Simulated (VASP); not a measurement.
# WSe2: structure and properties in VASP, part 5 of 12

What structure and properties does r2SCAN + rVV10 give WSe2, and how near are they to the measured ones? The start is a cell from a database of measured crystal structures.

VASP 6.6.1, plane waves and PAW; the level of theory is named at each step.

So far, gap on the k-mesh (eV): step 2 (relaxing cell and atoms (r2SCAN + rVV10)) 1.24; step 6 (density of states (r2SCAN + rVV10)) 1.17.

The database entry behind the starting cell differs from later determinations by our own check (a about 0.2 % long), so it need not match the best structure at ambient conditions.

## (7) Vibrations at Γ (r2SCAN + rVV10)

Level of this step: r2SCAN with rVV10; plane waves and PAW (W, Se) (VASP).

Zone-centre modes test whether the atoms sit at a minimum within this cell. IBRION = 6 takes the force constants from differences of forces between displaced cells, so the forces must be tight.

INCAR

```
SYSTEM = WSe2
PREC = Accurate
ENCUT = 400
EDIFF = 1E-08
NELM = 100
ISMEAR = 0
SIGMA = 0.05
LREAL = .FALSE.
ALGO = Normal
METAGGA = R2SCAN
LUSE_VDW = .TRUE.
IVDW_NL = 2
BPARAM = 11.95
CPARAM = 0.0093
LASPH = .TRUE.
NBANDS = 24
LORBIT = 11
LWAVE = .FALSE.
LCHARG = .FALSE.
KPAR = 4
IBRION = 6
NFREE = 2
POTIM = 0.015
ISIF = 2
NSW = 1
```

POSCAR

```
WSe2
1.0
    3.2971824212      0.0000000000      0.0000000000
   -1.6485912106      2.8554437377      0.0000000000
    0.0000000000      0.0000000000     13.1592392706
W Se
2 4
Direct
    0.3333333333      0.6666666667      0.2500000000
    0.6666666667      0.3333333333      0.7500000000
    0.3333333333      0.6666666667      0.6234663120
    0.6666666667      0.3333333333      0.1234663120
    0.3333333333      0.6666666667      0.8765336880
    0.6666666667      0.3333333333      0.3765336880
```

KPOINTS

```
Automatic mesh
0
Gamma
9 9 2
0 0 0
```

The projector-augmented-wave data sets are W and Se (PBE family, release 64).

The run is started by

```console
> mpirun -np 4 vasp_std
```

Output:

```text
[... set-up lines as in an earlier step ...]
 entering main loop
       N       E                     dE             d eps       ncg     rms          rms(c)
Total rVV10 correction in eV:      0.7225906    50.8315464
Total rVV10 correction in eV:      0.7225906    50.8315464
Total rVV10 correction in eV:      0.7225906    50.8315464
Total rVV10 correction in eV:      0.7225906    50.8315464
[... 5 cycles as in an earlier step ...]
Total rVV10 correction in eV:      0.7246450    50.8315459
Total rVV10 correction in eV:      0.7246450    50.8315459
Total rVV10 correction in eV:      0.7246450    50.8315459
Total rVV10 correction in eV:      0.7246450    50.8315459
[... 1 cycle as in an earlier step ...]
Total rVV10 correction in eV:      0.7235316    50.8315459
Total rVV10 correction in eV:      0.7235316    50.8315459
Total rVV10 correction in eV:      0.7235316    50.8315459
Total rVV10 correction in eV:      0.7235316    50.8315459
[... 1 cycle as in an earlier step ...]
Total rVV10 correction in eV:      0.7309531    50.8315459
Total rVV10 correction in eV:      0.7309531    50.8315459
Total rVV10 correction in eV:      0.7309531    50.8315459
Total rVV10 correction in eV:      0.7309531    50.8315459
[... 1 cycle as in an earlier step ...]
Total rVV10 correction in eV:      0.7340476    50.8315459
Total rVV10 correction in eV:      0.7340476    50.8315459
Total rVV10 correction in eV:      0.7340476    50.8315459
Total rVV10 correction in eV:      0.7340476    50.8315459
[... 1 cycle as in an earlier step ...]
Total rVV10 correction in eV:      0.7380599    50.8315459
Total rVV10 correction in eV:      0.7380599    50.8315459
Total rVV10 correction in eV:      0.7380599    50.8315459
Total rVV10 correction in eV:      0.7380599    50.8315459
[... 1 cycle as in an earlier step ...]
Total rVV10 correction in eV:      0.7376811    50.8315459
Total rVV10 correction in eV:      0.7376811    50.8315459
Total rVV10 correction in eV:      0.7376811    50.8315459
Total rVV10 correction in eV:      0.7376811    50.8315459
[... 1 cycle as in an earlier step ...]
Total rVV10 correction in eV:      0.7384050    50.8315459
Total rVV10 correction in eV:      0.7384050    50.8315459
Total rVV10 correction in eV:      0.7384050    50.8315459
Total rVV10 correction in eV:      0.7384050    50.8315459
[... 1 cycle as in an earlier step ...]
Total rVV10 correction in eV:      0.7382195    50.8315459
Total rVV10 correction in eV:      0.7382195    50.8315459
Total rVV10 correction in eV:      0.7382195    50.8315459
Total rVV10 correction in eV:      0.7382195    50.8315459
[... 1 cycle as in an earlier step ...]
Total rVV10 correction in eV:      0.7382351    50.8315459
Total rVV10 correction in eV:      0.7382351    50.8315459
Total rVV10 correction in eV:      0.7382351    50.8315459
Total rVV10 correction in eV:      0.7382351    50.8315459
DAV:  14    -0.163025772979E+03    0.17300E-06   -0.35393E-06  1456   0.118E-02    0.146E-02
Total rVV10 correction in eV:      0.7382536    50.8315459
Total rVV10 correction in eV:      0.7382536    50.8315459
Total rVV10 correction in eV:      0.7382536    50.8315459
Total rVV10 correction in eV:      0.7382536    50.8315459
DAV:  15    -0.163025773836E+03   -0.85702E-06   -0.12759E-06  1528   0.630E-03    0.277E-03
Total rVV10 correction in eV:      0.7382551    50.8315459
Total rVV10 correction in eV:      0.7382551    50.8315459
Total rVV10 correction in eV:      0.7382551    50.8315459
Total rVV10 correction in eV:      0.7382551    50.8315459
DAV:  16    -0.163025773888E+03   -0.51773E-07   -0.27408E-07  1488   0.281E-03    0.117E-03
Total rVV10 correction in eV:      0.7382529    50.8315459
Total rVV10 correction in eV:      0.7382529    50.8315459
Total rVV10 correction in eV:      0.7382529    50.8315459
Total rVV10 correction in eV:      0.7382529    50.8315459
DAV:  17    -0.163025773715E+03    0.17333E-06   -0.10259E-08  1016   0.668E-04    0.800E-04
Total rVV10 correction in eV:      0.7382518    50.8315459
Total rVV10 correction in eV:      0.7382518    50.8315459
Total rVV10 correction in eV:      0.7382518    50.8315459
Total rVV10 correction in eV:      0.7382518    50.8315459
DAV:  18    -0.163025773835E+03   -0.11986E-06   -0.19232E-08  1000   0.754E-04    0.150E-04
Total rVV10 correction in eV:      0.7382516    50.8315459
Total rVV10 correction in eV:      0.7382516    50.8315459
Total rVV10 correction in eV:      0.7382516    50.8315459
Total rVV10 correction in eV:      0.7382516    50.8315459
DAV:  19    -0.163025773842E+03   -0.77864E-08   -0.40422E-09   824   0.382E-04
Total rVV10 correction in eV:      0.7382510    50.8315459
Total rVV10 correction in eV:      0.7382510    50.8315459
Total rVV10 correction in eV:      0.7382510    50.8315459
Total rVV10 correction in eV:      0.7382510    50.8315459
Total rVV10 correction in eV:      0.7382513    50.8315459
Total rVV10 correction in eV:      0.7382513    50.8315459
Total rVV10 correction in eV:      0.7382513    50.8315459
Total rVV10 correction in eV:      0.7382513    50.8315459
   1 F= -.16302577E+03 E0= -.16302577E+03  d E =-.438700E-13
 Found     4 degrees of freedom:
 Finite differences POTIM= 0.01500 DOF=   4
 bond charge predicted
       N       E                     dE             d eps       ncg     rms          rms(c)
Total rVV10 correction in eV:      0.7382620    50.8315459
Total rVV10 correction in eV:      0.7382620    50.8315459
Total rVV10 correction in eV:      0.7382620    50.8315459
Total rVV10 correction in eV:      0.7382620    50.8315459
DAV:   1    -0.163022171033E+03    0.36028E-02   -0.59642E-01  3952   0.340E+00    0.110E-01
Total rVV10 correction in eV:      0.7382524    50.8315459
Total rVV10 correction in eV:      0.7382524    50.8315459
Total rVV10 correction in eV:      0.7382524    50.8315459
Total rVV10 correction in eV:      0.7382524    50.8315459
DAV:   2    -0.163023633941E+03   -0.14629E-02   -0.50288E-03  5216   0.360E-01    0.747E-02
Total rVV10 correction in eV:      0.7382527    50.8315459
Total rVV10 correction in eV:      0.7382527    50.8315459
Total rVV10 correction in eV:      0.7382527    50.8315459
Total rVV10 correction in eV:      0.7382527    50.8315459
DAV:   3    -0.163023597660E+03    0.36281E-04   -0.14488E-04  4720   0.583E-02    0.397E-02
Total rVV10 correction in eV:      0.7382567    50.8315459
Total rVV10 correction in eV:      0.7382567    50.8315459
Total rVV10 correction in eV:      0.7382567    50.8315459
Total rVV10 correction in eV:      0.7382567    50.8315459
DAV:   4    -0.163023601447E+03   -0.37870E-05   -0.74262E-05  5040   0.440E-02    0.672E-03
Total rVV10 correction in eV:      0.7382554    50.8315459
Total rVV10 correction in eV:      0.7382554    50.8315459
Total rVV10 correction in eV:      0.7382554    50.8315459
Total rVV10 correction in eV:      0.7382554    50.8315459
DAV:   5    -0.163023601647E+03   -0.19996E-06   -0.20686E-06  5064   0.817E-03    0.420E-03
Total rVV10 correction in eV:      0.7382551    50.8315459
Total rVV10 correction in eV:      0.7382551    50.8315459
Total rVV10 correction in eV:      0.7382551    50.8315459
Total rVV10 correction in eV:      0.7382551    50.8315459
DAV:   6    -0.163023601897E+03   -0.25066E-06   -0.10209E-06  5000   0.500E-03    0.806E-04
Total rVV10 correction in eV:      0.7382551    50.8315459
Total rVV10 correction in eV:      0.7382551    50.8315459
Total rVV10 correction in eV:      0.7382551    50.8315459
Total rVV10 correction in eV:      0.7382551    50.8315459
DAV:   7    -0.163023601914E+03   -0.16937E-07   -0.38529E-08  5048   0.119E-03    0.505E-04
Total rVV10 correction in eV:      0.7382552    50.8315459
Total rVV10 correction in eV:      0.7382552    50.8315459
Total rVV10 correction in eV:      0.7382552    50.8315459
Total rVV10 correction in eV:      0.7382552    50.8315459
DAV:   8    -0.163023601915E+03   -0.87584E-09   -0.23722E-08  4168   0.755E-04
Total rVV10 correction in eV:      0.7382551    50.8315459
Total rVV10 correction in eV:      0.7382551    50.8315459
Total rVV10 correction in eV:      0.7382551    50.8315459
Total rVV10 correction in eV:      0.7382551    50.8315459
Total rVV10 correction in eV:      0.7382552    50.8315459
Total rVV10 correction in eV:      0.7382552    50.8315459
Total rVV10 correction in eV:      0.7382552    50.8315459
Total rVV10 correction in eV:      0.7382552    50.8315459
   2 F= -.16302360E+03 E0= -.16302360E+03  d E =-.220855E-13
[...]
3 F= -.16302360E+03 E0= -.16302360E+03  d E =-.219267E-13
[...]
4 F= -.16302241E+03 E0= -.16302241E+03  d E =-.610507E-13
[...]
5 F= -.16302241E+03 E0= -.16302241E+03  d E =-.610225E-13
[...]
6 F= -.16302472E+03 E0= -.16302472E+03  d E =-.310627E-13
[...]
7 F= -.16302472E+03 E0= -.16302472E+03  d E =-.310439E-13
[...]
8 F= -.16302386E+03 E0= -.16302386E+03  d E =-.229497E-13
 Finite differences progress:
  Degree of freedom:   4/  4
  Displacement:        1/  2
  Total:               7/  8
 bond charge predicted
       N       E                     dE             d eps       ncg     rms          rms(c)
Total rVV10 correction in eV:      0.7371311    50.8315458
Total rVV10 correction in eV:      0.7371311    50.8315458
Total rVV10 correction in eV:      0.7371311    50.8315458
Total rVV10 correction in eV:      0.7371311    50.8315458
DAV:   1    -0.163019985782E+03    0.38708E-02   -0.83870E-01  1176   0.412E+00    0.347E-01
Total rVV10 correction in eV:      0.7369798    50.8315460
Total rVV10 correction in eV:      0.7369798    50.8315460
Total rVV10 correction in eV:      0.7369798    50.8315460
Total rVV10 correction in eV:      0.7369798    50.8315460
DAV:   2    -0.163023853473E+03   -0.38677E-02   -0.28809E-02  1520   0.999E-01    0.363E-01
Total rVV10 correction in eV:      0.7369910    50.8315460
Total rVV10 correction in eV:      0.7369910    50.8315460
Total rVV10 correction in eV:      0.7369910    50.8315460
Total rVV10 correction in eV:      0.7369910    50.8315460
DAV:   3    -0.163023892203E+03   -0.38730E-04   -0.40825E-04  1296   0.121E-01    0.296E-01
Total rVV10 correction in eV:      0.7370867    50.8315460
Total rVV10 correction in eV:      0.7370867    50.8315460
Total rVV10 correction in eV:      0.7370867    50.8315460
Total rVV10 correction in eV:      0.7370867    50.8315460
DAV:   4    -0.163023870347E+03    0.21856E-04   -0.32975E-04  1528   0.126E-01    0.277E-02
Total rVV10 correction in eV:      0.7371023    50.8315460
Total rVV10 correction in eV:      0.7371023    50.8315460
Total rVV10 correction in eV:      0.7371023    50.8315460
Total rVV10 correction in eV:      0.7371023    50.8315460
DAV:   5    -0.163023858612E+03    0.11736E-04   -0.80100E-05  1544   0.654E-02    0.234E-02
Total rVV10 correction in eV:      0.7371186    50.8315460
Total rVV10 correction in eV:      0.7371186    50.8315460
Total rVV10 correction in eV:      0.7371186    50.8315460
Total rVV10 correction in eV:      0.7371186    50.8315460
DAV:   6    -0.163023856525E+03    0.20869E-05   -0.15227E-05  1568   0.211E-02    0.119E-02
Total rVV10 correction in eV:      0.7371361    50.8315460
Total rVV10 correction in eV:      0.7371361    50.8315460
Total rVV10 correction in eV:      0.7371361    50.8315460
Total rVV10 correction in eV:      0.7371361    50.8315460
DAV:   7    -0.163023856189E+03    0.33544E-06   -0.37278E-06  1456   0.114E-02    0.418E-03
Total rVV10 correction in eV:      0.7371392    50.8315460
Total rVV10 correction in eV:      0.7371392    50.8315460
Total rVV10 correction in eV:      0.7371392    50.8315460
Total rVV10 correction in eV:      0.7371392    50.8315460
DAV:   8    -0.163023856311E+03   -0.12182E-06   -0.77438E-07  1608   0.523E-03    0.315E-03
Total rVV10 correction in eV:      0.7371439    50.8315460
Total rVV10 correction in eV:      0.7371439    50.8315460
Total rVV10 correction in eV:      0.7371439    50.8315460
Total rVV10 correction in eV:      0.7371439    50.8315460
DAV:   9    -0.163023856446E+03   -0.13462E-06   -0.19656E-07  1456   0.299E-03    0.116E-03
Total rVV10 correction in eV:      0.7371473    50.8315460
Total rVV10 correction in eV:      0.7371473    50.8315460
Total rVV10 correction in eV:      0.7371473    50.8315460
Total rVV10 correction in eV:      0.7371473    50.8315460
DAV:  10    -0.163023856468E+03   -0.21796E-07   -0.74870E-08  1584   0.207E-03    0.267E-04
Total rVV10 correction in eV:      0.7371474    50.8315460
Total rVV10 correction in eV:      0.7371474    50.8315460
Total rVV10 correction in eV:      0.7371474    50.8315460
Total rVV10 correction in eV:      0.7371474    50.8315460
DAV:  11    -0.163023856463E+03    0.41814E-08   -0.31039E-08  1064   0.981E-04
Total rVV10 correction in eV:      0.7371469    50.8315460
Total rVV10 correction in eV:      0.7371469    50.8315460
Total rVV10 correction in eV:      0.7371469    50.8315460
Total rVV10 correction in eV:      0.7371469    50.8315460
Total rVV10 correction in eV:      0.7371474    50.8315460
Total rVV10 correction in eV:      0.7371474    50.8315460
Total rVV10 correction in eV:      0.7371474    50.8315460
Total rVV10 correction in eV:      0.7371474    50.8315460
   9 F= -.16302386E+03 E0= -.16302386E+03  d E =-.121616E-12
 Finite differences progress:
  Degree of freedom:   4/  4
  Displacement:        2/  2
  Total:               8/  8
```

Run time: 19 min. Hardware: 4 MPI ranks of Intel Xeon 6975P-C (Granite Rapids), shared host; peak memory 2.4 GiB.

(Continued in part 6 of 12.)

[Lines on the potential files, build, host, timing and source positions are cut from VASP's logs without a mark.]

[Logs are printed without paths, hosts, clocks, repeated set-up lines and the standing remarks that a program may print on its own settings, such as how far it seeks lower states.]

[Hosts, paths, dates, database ids (printed as entryN), source tags and the programs' standing remarks are cut or masked in the printed files.]

[A measured line is paired with the nearest computed mode of its activity, which favours agreement.]

[In band tables of VASP the shares of atoms and orbitals are scaled to a sum of 1 inside the atoms' spheres.]
